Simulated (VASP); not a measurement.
Computed with PBE GGA with D3 dispersion (Becke-Johnson damping), VASP's PBE PAW potentials (set 64) (plane waves; VASP). For the first row: Run with 520 eV cut-off, 10×10×10 Γ-centred mesh, Gaussian smearing of 0.050 eV, potentials Ga_d N.

```
system             energy (eV/atom)
-----------------  ----------------
GaN (zinc blende)           -6.3261
Ga atom                     -0.2877
N atom                      -3.1240
```

Atoms are spin-polarised in a large box without symmetry, with the spin fixed by Hund's rule, and may not be in the lowest state of each functional; no zero-point energy is added.

Task: What is the cohesive energy per atom of GaN?

Result: The references average (1×(-0.2877) + 1×(-3.1240))/2 = -1.7059 eV, so the cohesive energy is -1.7059 − (-6.3261) = 4.620 eV/atom.
